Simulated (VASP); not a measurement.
VASP runs on BPd₂ (space group Pnnm) share one base input (PBEsol GGA, plane waves, VASP's PBE PAW potentials (set 64)) and change the settings named in each case.

**INCAR**
```
SYSTEM = BPd2
PREC = Accurate; ENCUT = 400; LREAL = .FALSE.
LASPH = .TRUE.
EDIFF = 1E-6; NELM = 100; ALGO = Normal
LMAXMIX = 4
ISMEAR = -1; SIGMA = 0.05
GGA = PS
ISIF = 2
LWAVE = .FALSE.; LCHARG = .FALSE.
```

**KPOINTS**
```
Automatic mesh
0
Gamma
6 5 9
0 0 0
```

**POSCAR**
```
BPd2
1
    4.6918000000     0.0000000000     0.0000000000
    0.0000000000     5.1271000000     0.0000000000
    0.0000000000     0.0000000000     3.1096000000
Pd B
4 2
Direct
  0.2500000000   0.3448900000   0.0000000000
  0.7500000000   0.6551100000   0.0000000000
  0.7500000000   0.1551100000   0.5000000000
  0.2500000000   0.8448900000   0.5000000000
  0.0000000000   0.0000000000   0.0000000000
  0.5000000000   0.5000000000   0.5000000000
```

POTCAR, in this order: Pd B (PBE.64 set). Program: vasp_std.

```
change                                                                                                                                                              E(σ→0) (eV/atom)  pressure (GPa)  largest force (eV/Å)    −TS (eV)
------------------------------------------------------------------------------------------------------------------------------------------------------------------  ----------------  --------------  --------------------  ----------
base run                                                                                                                                                                     -6.6120           -1.49                 0.068     -0.0142
GGA removed, POTCAR Pd B (LDA.64 set)                                                                                                                                        -7.0926      (withheld)            (withheld)     -0.0142
GGA_COMPAT = .FALSE., LNONCOLLINEAR = .TRUE., LSORBIT = .TRUE., MAGMOM = 0.0 0.0 0.0 0.0 0.0 0.0 0.0 0.0 0.0 0.0 0.0 0.0 0.0 0.0 0.0 0.0 0.0 0.0, program vasp_ncl           -6.6345      (withheld)            (withheld)  (withheld)
KPOINTS 3×3×4 Γ-centred mesh                                                                                                                                                 -6.6003           -1.05                 0.131     -0.0212
```

Task: Fill in the missing entries.

Result: 
- GGA removed, POTCAR Pd B (LDA.64 set), pressure (GPa): -6.26
- GGA removed, POTCAR Pd B (LDA.64 set), largest force (eV/Å): 0.111
- GGA_COMPAT = .FALSE., LNONCOLLINEAR = .TRUE., LSORBIT = .TRUE., MAGMOM = 0.0 0.0 0.0 0.0 0.0 0.0 0.0 0.0 0.0 0.0 0.0 0.0 0.0 0.0 0.0 0.0 0.0 0.0, program vasp_ncl, pressure (GPa): -1.45
- GGA_COMPAT = .FALSE., LNONCOLLINEAR = .TRUE., LSORBIT = .TRUE., MAGMOM = 0.0 0.0 0.0 0.0 0.0 0.0 0.0 0.0 0.0 0.0 0.0 0.0 0.0 0.0 0.0 0.0 0.0 0.0, program vasp_ncl, largest force (eV/Å): 0.066
- GGA_COMPAT = .FALSE., LNONCOLLINEAR = .TRUE., LSORBIT = .TRUE., MAGMOM = 0.0 0.0 0.0 0.0 0.0 0.0 0.0 0.0 0.0 0.0 0.0 0.0 0.0 0.0 0.0 0.0 0.0 0.0, program vasp_ncl, −TS (eV): -0.0143

Energies of different potentials or functionals have different zeros.  At 400 eV the pressure can carry a Pulay error.

Left out are runs that ran out of time, are held back, or changed the cell or the kind of run, fixed moments of cells without a moment, rows past the twelfth, gaps on odd meshes, pressures of charged cells and columns that move by less than the noise.

The structure comes from a measured BPd2 entry of the Crystallography Open Database, whose conditions weren't checked. The cell was not relaxed at this level, forces remain on its atoms.
